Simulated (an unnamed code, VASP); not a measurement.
**C ((12,0) C nanotube): VASP beside the unnamed code**

Wanted: the spread between two codes on one cell, functional and k mesh. The structure shown is the start of the unnamed-code relaxation below; VASP solves that cell, so the two are compared at the walk's first step.

Method: plane waves, with VASP 6.6.1 beside it; PBE, in the unnamed code.

## (1) The starting structure

The cell holds 48 atoms: 48 C. Cell: a = 16.195 Å, b = 16.195 Å, c = 4.260 Å, α = 90.0°, β = 90.0°, γ = 90.0°. Vacuum lies along a and b. The structure's axis is c.

## (2) the unnamed code: relaxation, PBE

The unnamed code runs on its default PAW (the set named soft_2) files.

The two programs are compared at the cell with which this relaxation starts, whose forces are those of its first step.

input.yaml

```yaml
crystal:
  lattice:
    - [16.195, 0.0, 0.0]
    - [0.0, 16.195, 0.0]
    - [0.0, 0.0, 4.26]
  atoms:
    - { symbol: C, position: [0.20994134, 0.499989021, 0.0] }
    - { symbol: C, position: [0.248800361, 0.645012861, 0.0] }
    - { symbol: C, position: [0.248800361, 0.35496518, 0.0] }
    - { symbol: C, position: [0.35496518, 0.75117768, 0.0] }
    - { symbol: C, position: [0.35496518, 0.248800361, 0.0] }
    - { symbol: C, position: [0.499989021, 0.790036701, 0.0] }
    - { symbol: C, position: [0.499989021, 0.20994134, 0.0] }
    - { symbol: C, position: [0.645012861, 0.75117768, 0.0] }
    - { symbol: C, position: [0.645012861, 0.248800361, 0.0] }
    - { symbol: C, position: [0.75117768, 0.645012861, 0.0] }
    - { symbol: C, position: [0.75117768, 0.35496518, 0.0] }
    - { symbol: C, position: [0.790036701, 0.499989021, 0.0] }
    - { symbol: C, position: [0.20994134, 0.499989021, 0.333333333] }
    - { symbol: C, position: [0.248800361, 0.645012861, 0.333333333] }
    - { symbol: C, position: [0.248800361, 0.35496518, 0.333333333] }
    - { symbol: C, position: [0.35496518, 0.75117768, 0.333333333] }
    - { symbol: C, position: [0.35496518, 0.248800361, 0.333333333] }
    - { symbol: C, position: [0.499989021, 0.790036701, 0.333333333] }
    - { symbol: C, position: [0.499989021, 0.20994134, 0.333333333] }
    - { symbol: C, position: [0.645012861, 0.75117768, 0.333333333] }
    - { symbol: C, position: [0.645012861, 0.248800361, 0.333333333] }
    - { symbol: C, position: [0.75117768, 0.645012861, 0.333333333] }
    - { symbol: C, position: [0.75117768, 0.35496518, 0.333333333] }
    - { symbol: C, position: [0.790036701, 0.499989021, 0.333333333] }
    - { symbol: C, position: [0.219824475, 0.575058884, 0.5] }
    - { symbol: C, position: [0.219824475, 0.424919157, 0.5] }
    - { symbol: C, position: [0.294894339, 0.705083703, 0.5] }
    - { symbol: C, position: [0.294894339, 0.294894339, 0.5] }
    - { symbol: C, position: [0.424919157, 0.780153566, 0.5] }
    - { symbol: C, position: [0.424919157, 0.219824475, 0.5] }
    - { symbol: C, position: [0.575058884, 0.780153566, 0.5] }
    - { symbol: C, position: [0.575058884, 0.219824475, 0.5] }
    - { symbol: C, position: [0.705083703, 0.705083703, 0.5] }
    - { symbol: C, position: [0.705083703, 0.294894339, 0.5] }
    - { symbol: C, position: [0.780153566, 0.575058884, 0.5] }
    - { symbol: C, position: [0.780153566, 0.424919157, 0.5] }
    - { symbol: C, position: [0.219824475, 0.575058884, 0.833333333] }
    - { symbol: C, position: [0.219824475, 0.424919157, 0.833333333] }
    - { symbol: C, position: [0.294894339, 0.705083703, 0.833333333] }
    - { symbol: C, position: [0.294894339, 0.294894339, 0.833333333] }
    - { symbol: C, position: [0.424919157, 0.780153566, 0.833333333] }
    - { symbol: C, position: [0.424919157, 0.219824475, 0.833333333] }
    - { symbol: C, position: [0.575058884, 0.780153566, 0.833333333] }
    - { symbol: C, position: [0.575058884, 0.219824475, 0.833333333] }
    - { symbol: C, position: [0.705083703, 0.705083703, 0.833333333] }
    - { symbol: C, position: [0.705083703, 0.294894339, 0.833333333] }
    - { symbol: C, position: [0.780153566, 0.575058884, 0.833333333] }
    - { symbol: C, position: [0.780153566, 0.424919157, 0.833333333] }
kpoints:
  mp_grid: { grid: [1, 1, 19] }
scf:
  occupations: { method: fermi_dirac, width: 0.05 }
hamiltonian:
  xc: pbe
relax:
  cell: { fix: [a, b, alpha, beta, gamma] }
  max_steps: 60
```

Started as:

```
$ dft run input.yaml --threads 4 --pin off --max-ram 16384MiB --backend cpu --events-out ev --progress --plain --runs-dir out
```

Numbers of over 12 decimals in the logs are rounded to 6 here.

The log of the run:

```text
Engine: dft, aarch64-unknown-linux-gnu
Pseudopotentials: kind: paw
Pseudopotential: C, paw, valence charge 4, recommended cutoff 420 eV (normal), C.paw
Functional definition: PBE
  parameter kappa = 0.804
  parameter beta = 0.066725
  exchange = pbe_x(kappa = kappa, mu = beta*pi^2/3)
  correlation = pbe_c(beta = beta)
Crystal: 48 atoms, lattice volume = 1117.304 Å³
Basis set: ecut = 420 eV, 21791 PW (Γ), exchange–correlation on 240×240×60 points (8 copies of the dense FFT grid, shifted against one another)
Bands: 144, of which v1, the nominal top of the filled ones, is band 96 counted from 1 (95 counted from 0)
Symmetry: 16 space group operations
Space group: P4/mmm (ITA 123), of the structure as read, at distance tolerance 1.0e-4 Å
k-points: 10 of 19
Non-local potential: C, projectors of the file, l = 0: 2, l = 1: 2, l = 2: 1
PAW form: soft (Blöchl's): semilocal exchange-correlation on the pseudo side does not see the compensation charge
PAW one-centre angular grid: C, 110 points (default); XC on 64 Gauss nodes
Initial density: superposition of atomic densities (neutral atoms: chi_scale 0, normalization atom), corrected by the library's trained network
Initial wavefunctions: pseudopotential atomic-orbital guess
Functional: x = pbe(κ = 0.804, μ = 0.219515), c = pbe(β = 0.066725)
SCF iter   1: F=—  HF=-12040.837559 eV  |F-HF|=—  |Δ(HF+E_count)|=         —  Δρ=2.61e-3  dr2=1.22e-1  ethr=1.77e-3  ⟨swp⟩=13.2  Hψ=9406  notcnv=0  defer=232
preconditioner: auto → LDOS  [metal: Δε(μ)=0.054 eV  Ē_g=14.378 eV  σ=0.050 eV  W_gap=0.26  n_scr=178 (ndim 8)  ℏωp=15.4 eV  f_vac=0.589  D(μ)=1.95/eV (n_scr^D=8)  β→1.0]
SCF iter   2: F=—  HF=-12040.911106 eV  |F-HF|=—  |Δ(HF+E_count)|=   7.35e-2  Δρ=2.01e-3  dr2=2.27e-1  ethr=6.36e-5  ⟨swp⟩=3.8  Hψ=3259  notcnv=0  defer=385
SCF iter   3: F=—  HF=-12040.848619 eV  |F-HF|=—  |Δ(HF+E_count)|=   6.25e-2  Δρ=3.77e-4  dr2=6.31e-3  ethr=6.36e-5  ⟨swp⟩=2.5  Hψ=1848  notcnv=0  defer=385
SCF iter   4: F=—  HF=-12040.846623 eV  |F-HF|=—  |Δ(HF+E_count)|=   2.00e-3  Δρ=3.16e-5  dr2=4.38e-5  ethr=3.29e-6  ⟨swp⟩=2.0  Hψ=1758  notcnv=0  defer=385
SCF iter   5: F=—  HF=-12040.846463 eV  |F-HF|=—  |Δ(HF+E_count)|=   1.60e-4  Δρ=7.83e-6  dr2=2.14e-6  ethr=2.28e-8  ⟨swp⟩=2.0  Hψ=2147  notcnv=0  defer=385
SCF iter   6: F=-12040.846463 eV  HF=-12040.846463 eV  |F-HF|=5.91e-8  |Δ(HF+E_count)|=   2.39e-7  Δρ=2.40e-6  dr2=9.45e-8  ethr=5.21e-11  ⟨swp⟩=3.8  Hψ=5218  notcnv=0
SCF 1 converged in 6 iterations: F = -12040.846463 eV  dr2 = 9.45e-8
  greatest PAW one-centre occupation: 0.675 electrons in one spin orbital (limit 2), on the C atom at site 18 (counted from 0), in its partial waves of l = 0
relax step   1: F+E_penalty+E_count = -12040.84646288 eV  Δ(F+E_penalty+E_count) = +0.000e0 eV  max|allowed force component| = 1.500e-1 eV/Å  Δτ_max = 0.0000 Å  P = +1.770 GPa  Ω = 1117.304 Å³  fix = [a, b, alpha, beta, gamma]  reactions: a +1.805, b +1.805 GPa  (6 SCF iters, dr2 threshold 1.00e-7 eV, accepted)
Crystal: 48 atoms, lattice volume = 1119.317 Å³
Basis set: ecut = 420 eV, 21831 PW (Γ), exchange–correlation on 240×240×60 points (8 copies of the dense FFT grid, shifted against one another)
Initial density: handed on by an earlier stage of this run
Initial wavefunctions: those handed on with the density
iter 1 solved again at ethr=2.14e-4 eV; its pass at ethr=3.10e-3 eV (dr2=4.11e-1 eV) is discarded
SCF iter   1: F=—  HF=-12041.074051 eV  |F-HF|=—  |Δ(HF+E_count)|=         —  Δρ=6.48e-3  dr2=4.06e-1  ethr=2.14e-4  ⟨swp⟩=7.3  Hψ=6578  notcnv=0  defer=5
preconditioner: auto → LDOS  [metal: Δε(μ)=0.005 eV  Ē_g=14.200 eV  σ=0.050 eV  W_gap=0.02  n_scr=178 (ndim 8)  ℏωp=15.4 eV  f_vac=0.588  D(μ)=2.11/eV (n_scr^D=8)  β→1.0]
SCF iter   2: F=—  HF=-12041.160496 eV  |F-HF|=—  |Δ(HF+E_count)|=   8.64e-2  Δρ=4.15e-3  dr2=7.08e-1  ethr=2.11e-4  ⟨swp⟩=4.0  Hψ=4742  notcnv=0  defer=293
SCF iter   3: F=—  HF=-12040.955229 eV  |F-HF|=—  |Δ(HF+E_count)|=   2.05e-1  Δρ=4.37e-4  dr2=5.17e-4  ethr=2.11e-4  ⟨swp⟩=3.1  Hψ=2001  notcnv=0  defer=293
SCF iter   4: F=—  HF=-12040.954753 eV  |F-HF|=—  |Δ(HF+E_count)|=   4.76e-4  Δρ=8.01e-5  dr2=2.59e-5  ethr=2.70e-7  ⟨swp⟩=2.9  Hψ=2447  notcnv=0  defer=306
SCF iter   5: F=-12040.954772 eV  HF=-12040.954773 eV  |F-HF|=5.64e-7  |Δ(HF+E_count)|=   2.05e-5  Δρ=8.79e-6  dr2=1.08e-6  ethr=2.50e-9  ⟨swp⟩=4.9  Hψ=4761  notcnv=0
SCF 2 converged in 5 iterations: F = -12040.954772 eV  dr2 = 1.08e-6
  greatest PAW one-centre occupation: 0.672 electrons in one spin orbital (limit 2), on the C atom at site 20 (counted from 0), in its partial waves of l = 0
[...]
basis re-selected at this cell: Δ(F+E_penalty+E_count) = -3.653e-3 eV, ΔP = +0.006 GPa vs the last step (what re-selecting the basis moved, of the pressure what is left beyond the Pulay correction that the steps carried, after the strain that the cell walked since its last selection, with what the two solves' SCF thresholds leave and, on support functions, any second-order correction that the steps lacked; it is no m [...]
SCF converged after 6 iterations
Free energy (F): -12040.973302 eV
Harris-Foulkes:  -12040.973302 eV  (|F-HF|=6.00e-11)
Internal energy: -12040.959111 eV  (E = F + TS)
E sigma→0 (E₀):  -12040.966207 eV
Entropy (-TS):   -0.014191 eV (-0.296 meV/atom)
Fermi energy:    0.047963 eV
--- Per-component energies (eV) ---
  E_band       = -1759.087054
  E_kinetic    = 4355.814650
  E_local      = -37883.441436  (includes V_loc(G=0)·N_el)
  E_nonlocal   = 1308.846234
  E_hartree    = 16816.444528
  E_xc         = -2300.387704
  E_vxc        = -2847.626117  (∫ρ·V_xc dr)
  E_paw        = -4767.702467  (= ΣΔE_a)
  E_vpaw       = -325.570338  (= ΣTr[D̂ρ^β])
  E_aug_tail   = 0.000354  (compensation charges beyond the density's cutoff)
  E_ewald      = 10429.466730
  E_smearing   = -0.014191  (= −TS)
  E_closure    = 0.000000  (closes the sum)
  Σ components = -12040.973302   (vs F -12040.973302, Δ=0.00e0)
--- Forces (eV/Å), atoms counted from 1 ---
  atom   1  C     -0.00007194    -0.00000000    -0.00123666
  atom   2  C     -0.00007148    -0.00000966    -0.00140514
  atom   3  C     -0.00007148     0.00000966    -0.00140514
  atom   4  C      0.00000966     0.00007148    -0.00140514
  atom   5  C      0.00000966    -0.00007148    -0.00140514
  atom   6  C      0.00000000     0.00007194    -0.00123666
  atom   7  C      0.00000000    -0.00007194    -0.00123666
  atom   8  C     -0.00000966     0.00007148    -0.00140514
  atom   9  C     -0.00000966    -0.00007148    -0.00140514
  atom  10  C      0.00007148    -0.00000966    -0.00140514
  atom  11  C      0.00007148     0.00000966    -0.00140514
  atom  12  C      0.00007194    -0.00000000    -0.00123666
  atom  13  C     -0.00007194    -0.00000000     0.00123666
  atom  14  C     -0.00007148    -0.00000966     0.00140514
  atom  15  C     -0.00007148     0.00000966     0.00140514
  atom  16  C      0.00000966     0.00007148     0.00140514
  atom  17  C      0.00000966    -0.00007148     0.00140514
  atom  18  C     -0.00000000     0.00007194     0.00123666
  atom  19  C     -0.00000000    -0.00007194     0.00123666
  atom  20  C     -0.00000966     0.00007148     0.00140514
  atom  21  C     -0.00000966    -0.00007148     0.00140514
  atom  22  C      0.00007148    -0.00000966     0.00140514
  atom  23  C      0.00007148     0.00000966     0.00140514
  atom  24  C      0.00007194    -0.00000000     0.00123666
[...]
atom  41  C     -0.00003133     0.00005853     0.00138197
  atom  42  C     -0.00003133    -0.00005853     0.00138197
  atom  43  C      0.00003133     0.00005853     0.00138197
  atom  44  C      0.00003133    -0.00005853     0.00138197
  atom  45  C      0.00004968     0.00004968     0.00144932
  atom  46  C      0.00004968    -0.00004968     0.00144932
  atom  47  C      0.00005853     0.00003133     0.00138197
  atom  48  C      0.00005853    -0.00003133     0.00138197
  max |Σ_I F_I| component: 1.30e-18 eV/Å
--- Stress (GPa, compression-positive) ---
        0.000229       0.000000      -0.000000
        0.000000       0.000229      -0.000000
       -0.000000      -0.000000      -0.005445
  P = ⅓ Tr σ = -0.0017 GPa (-0.017 kbar)
--- Relaxed structure (4 steps of the walk, 4 accepted, 1 SCFs on fresh bases) ---
  F+E_penalty+E_count = -12040.97330213 eV   max|allowed force component| = 1.449e-3 eV/Å   (the final SCF, on the basis selected at the relaxed cell)
  cell:  # Å, volume = 1120.3287 Å³
    - [16.195, 0.0, 0.0]
    - [0.0, 16.195, 0.0]
    - [0.0, 0.0, 4.271531]
  atoms:
    - { symbol: C, position: [0.207443, 0.499989, 0.000250557] }
    - { symbol: C, position: [0.246644, 0.646257, 0.000247764] }
    - { symbol: C, position: [0.246644, 0.353721, 0.000247764] }
    - { symbol: C, position: [0.353721, 0.753334, 0.000247764] }
    - { symbol: C, position: [0.353721, 0.246644, 0.000247764] }
    - { symbol: C, position: [0.499989, 0.792535, 0.000250557] }
    - { symbol: C, position: [0.499989, 0.207443, 0.000250557] }
    - { symbol: C, position: [0.646257, 0.753334, 0.000247764] }
    - { symbol: C, position: [0.646257, 0.246644, 0.000247764] }
    - { symbol: C, position: [0.753334, 0.646257, 0.000247764] }
    - { symbol: C, position: [0.753334, 0.353721, 0.000247764] }
    - { symbol: C, position: [0.792535, 0.499989, 0.000250557] }
    - { symbol: C, position: [0.207443, 0.499989, 0.333083] }
    - { symbol: C, position: [0.246644, 0.646257, 0.333086] }
    - { symbol: C, position: [0.246644, 0.353721, 0.333086] }
    - { symbol: C, position: [0.353721, 0.753334, 0.333086] }
    - { symbol: C, position: [0.353721, 0.246644, 0.333086] }
    - { symbol: C, position: [0.499989, 0.792535, 0.333083] }
    - { symbol: C, position: [0.499989, 0.207443, 0.333083] }
    - { symbol: C, position: [0.646257, 0.753334, 0.333086] }
    - { symbol: C, position: [0.646257, 0.246644, 0.333086] }
    - { symbol: C, position: [0.753334, 0.646257, 0.333086] }
    - { symbol: C, position: [0.753334, 0.353721, 0.333086] }
    - { symbol: C, position: [0.792535, 0.499989, 0.333083] }
[...]
- { symbol: C, position: [0.424274, 0.782562, 0.833086] }
    - { symbol: C, position: [0.424274, 0.217416, 0.833086] }
    - { symbol: C, position: [0.575704, 0.782562, 0.833086] }
    - { symbol: C, position: [0.575704, 0.217416, 0.833086] }
    - { symbol: C, position: [0.706844, 0.706844, 0.833083] }
    - { symbol: C, position: [0.706844, 0.293134, 0.833083] }
    - { symbol: C, position: [0.782562, 0.575704, 0.833086] }
    - { symbol: C, position: [0.782562, 0.424274, 0.833086] }
```

Elapsed: 3.2 min, on 4 threads of Arm Neoverse V1, shared host; peak memory 4.3 GiB.

The column dr2 measures how far the density is from self-consistency, as an energy; F and HF (Harris–Foulkes) agree once it is small.

(Part 1 of 2 ends here.)

[Lines on the potential files, build, host, timing and source positions are cut from VASP's logs without a mark.]

[Logs are printed without paths, hosts, clocks, repeated set-up lines and the standing remarks that a program may print on its own settings, such as how far it seeks lower states.]

[Hosts, paths, dates, database ids (printed as entryN), source tags and the programs' standing remarks are cut or masked in the printed files.]

[VASP runs that did not converge can be left out without a line of their own.]
